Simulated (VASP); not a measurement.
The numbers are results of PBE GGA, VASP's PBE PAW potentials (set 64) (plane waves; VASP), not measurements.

VASP ran on this input.

### KPOINTS
```
Automatic mesh
0
Gamma
7 7 1
0 0 0
```

### POSCAR
```
Ca(100) slab
1
    3.9066755651     0.0000000000     0.0000000000
    0.0000000000     3.9066755651     0.0000000000
    0.0000000000     0.0000000000    25.9015567460
Ca
4
Direct
  0.0000000000   0.5000000000   0.3403945798
  0.5000000000   0.0000000000   0.4461122387
  0.0000000000   0.5000000000   0.5538877613
  0.5000000000   0.0000000000   0.6596054202
```

**INCAR**
```
! general
SYSTEM=Ca(100) slab
PREC  =Normal
ENCUT =400
LREAL =.FALSE.
LASPH =.TRUE.

! electronic loop
EDIFF =1E-6
NELM  =100
NELMIN=4
ALGO  =Normal

! smearing
ISMEAR=1
SIGMA =0.1

! functional
GGA   =PE

! output
LWAVE =.FALSE.
LCHARG=.FALSE.
LORBIT=11
LVHAR =.TRUE.

! other
LDIPOL=.TRUE.
IDIPOL=3
DIPOL =0.5 0.5 0.5
```

POTCAR, in this order: Ca_sv (PBE.64 set). Program: vasp_std. Read from the step before: WAVECAR.

Output of the run:

File OUTCAR:
```
 ion  position               nearest neighbor table
   1  0.000  0.500  0.340-
   2  0.500  0.000  0.446-
   3  0.000  0.500  0.554-
   4  0.500  0.000  0.660-
  LATTYP: Found a simple tetragonal cell.
 ALAT       =     3.9066755651
 C/A-ratio  =     6.6300762155
 Subroutine PRICEL returns:
 Original cell was already a primitive cell.
 Subroutine GETGRP returns: Found 16 space group operations
The static configuration has the point symmetry D_2d.
 The point group associated with its full space group is D_4h.
The dynamic configuration has the point symmetry D_2d.
 Subroutine INISYM returns: Found 16 space group operations
 Subroutine IBZKPT returns following result:
 Found     10 irreducible k-points:

 Following reciprocal coordinates:
            Coordinates               Weight
  0.000000  0.000000  0.000000      1.000000
  0.142857  0.000000  0.000000      4.000000
  0.285714  0.000000  0.000000      4.000000
  0.428571  0.000000  0.000000      4.000000
  0.142857  0.142857  0.000000      4.000000
  0.285714  0.142857  0.000000      8.000000
  0.428571  0.142857  0.000000      8.000000
  0.285714  0.285714  0.000000      4.000000
  0.428571  0.285714  0.000000      8.000000
  0.428571  0.428571  0.000000      4.000000
   k-points           NKPTS =     10   k-points in BZ     NKDIM =     10   number of bands    NBANDS=     24
   number of dos      NEDOS =    301   number of ions     NIONS =      4
   total plane-waves  NPLWV =  51200
   dimension x,y,z NGX =    20 NGY =   20 NGZ =  128
   dimension x,y,z NGXF=    40 NGYF=   40 NGZF=  256
   ions per type =               4
   PREC   = normal    normal or accurate (medium, high low for compatibility)
   ISTART =      1    job   : 0-new  1-cont  2-samecut
   ICHARG =      0    charge: 1-file 2-atom 10-const
   ISPIN  =      1    spin polarized calculation?
...
```

### OSZICAR
```
       N       E                     dE             d eps       ncg     rms          rms(c)
DAV:   1    -0.686018707355E+01   -0.68602E+01   -0.11985E-04   560   0.345E-02    0.644E-03
DAV:   2    -0.686017859989E+01    0.84737E-05   -0.13934E-04   592   0.291E-02    0.365E-03
DAV:   3    -0.686017699074E+01    0.16091E-05   -0.19034E-05   408   0.120E-02    0.985E-04
DAV:   4    -0.686017693013E+01    0.60611E-07   -0.14034E-06   416   0.400E-03
   1 F= -.68601769E+01 E0= -.68603985E+01  d E =0.664849E-03
```

File OUTCAR:
```
------------------------ aborting loop because EDIFF is reached ----------------------------------------
  FORCE on cell =-STRESS in cart. coord.  units (eV):
  Direction    XX          YY          ZZ          XY          YZ          ZX
  --------------------------------------------------------------------------------------
  Total       -0.7125657     -0.7125657     -0.1625825      0.0000000      0.0000000      0.0000000
  in kB       -2.8879851     -2.8879851     -0.6589369      0.0000000      0.0000000      0.0000000
  external PRESSURE =      -2.1449691 kB  Pullay stress =       0.0000000 kB
  volume of cell :      395.31
      direct lattice vectors                 reciprocal lattice vectors
     3.906675565  0.000000000  0.000000000     0.255972113  0.000000000  0.000000000
     0.000000000  3.906675565  0.000000000     0.000000000  0.255972113  0.000000000
     0.000000000  0.000000000 25.901556746     0.000000000  0.000000000  0.038607718
 POSITION                                       TOTAL-FORCE (eV/Angst)
 -----------------------------------------------------------------------------------
      0.00000      1.95334      8.81675        -0.000000     -0.000000      0.022969
      1.95334      0.00000     11.55500        -0.000000     -0.000000     -0.020088
      0.00000      1.95334     14.34656        -0.000000      0.000000      0.020088
      1.95334      0.00000     17.08481         0.000000      0.000000     -0.022969
 -----------------------------------------------------------------------------------
    total drift:                                0.000000     -0.000000      0.000000
  FREE ENERGIE OF THE ION-ELECTRON SYSTEM (eV)
  ---------------------------------------------------
  free  energy   TOTEN  =        -6.8601769301 eV

  energy  without entropy=       -6.8608417793  energy(sigma->0) =       -6.86039855

 total charge

# of ion       s       p       d       tot
------------------------------------------
    1        2.092   5.826   0.132   8.050
    2        2.083   5.832   0.158   8.074
    3        2.083   5.832   0.158   8.074
    4        2.092   5.826   0.132   8.050
--------------------------------------------------
tot          8.351  23.317   0.579  32.247
```
(Selected blocks of OUTCAR.)

The cell is a thin slab with vacuum, built from Ca (fcc): (100) face.
